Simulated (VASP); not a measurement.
OSZICAR of a VASP run on RuSi (B20):

### OSZICAR
```
       N       E                     dE             d eps       ncg     rms          rms(c)
DAV:   1     0.752948006317E+03    0.75295E+03   -0.24496E+04 19608   0.466E+02
DAV:   2    -0.304324241162E+02   -0.78338E+03   -0.71418E+03 21858   0.198E+02
DAV:   3    -0.725853637921E+02   -0.42153E+02   -0.41013E+02 22473   0.508E+01
DAV:   4    -0.728193885277E+02   -0.23402E+00   -0.23386E+00 22256   0.375E+00
DAV:   5    -0.728201349542E+02   -0.74643E-03   -0.74640E-03 22240   0.219E-01    0.355E+01
DAV:   6    -0.699370162261E+02    0.28831E+01   -0.29765E+00 21928   0.924E+00    0.851E+00
DAV:   7    -0.694294214543E+02    0.50759E+00   -0.55612E-01 21664   0.311E+00    0.764E+00
DAV:   8    -0.692929994473E+02    0.13642E+00   -0.14591E-01 21992   0.137E+00    0.744E-01
DAV:   9    -0.692905392346E+02    0.24602E-02   -0.82590E-03 21952   0.268E-01    0.526E-01
DAV:  10    -0.692898295756E+02    0.70966E-03   -0.60346E-04 22072   0.891E-02    0.126E-01
DAV:  11    -0.692898113667E+02    0.18209E-04   -0.10459E-04 21976   0.334E-02    0.500E-02
DAV:  12    -0.692898105781E+02    0.78867E-06   -0.52963E-06 22944   0.810E-03    0.118E-02
DAV:  13    -0.692898093675E+02    0.12106E-05   -0.70418E-07 22056   0.270E-03    0.464E-03
DAV:  14    -0.692898091642E+02    0.20328E-06   -0.48551E-08 13120   0.564E-04    0.131E-03
DAV:  15    -0.692898091993E+02   -0.35066E-07   -0.31891E-09 11872   0.151E-04
   1 F= -.69289809E+02 E0= -.69289809E+02  d E =-.334968E-62
 imaginary and real dielectric function
```

Task: Which electronic solver shows in the log?

Result: It is blocked Davidson (ALGO = Normal, or the opening steps of other solvers). The INCAR had ALGO = Normal.

Task: Can the final energy be trusted as converged?

Result: The calculation finished and met its thresholds. It stopped with EDIFF = 1E-7, NELM = 100 (PBEsol GGA, plane waves, VASP's PBE PAW potentials (set 64)). The dielectric response may not be converged in the k-mesh; for small gaps it tends to come out too large.

The compound is RuSi in the B20 structure. It was relaxed first.
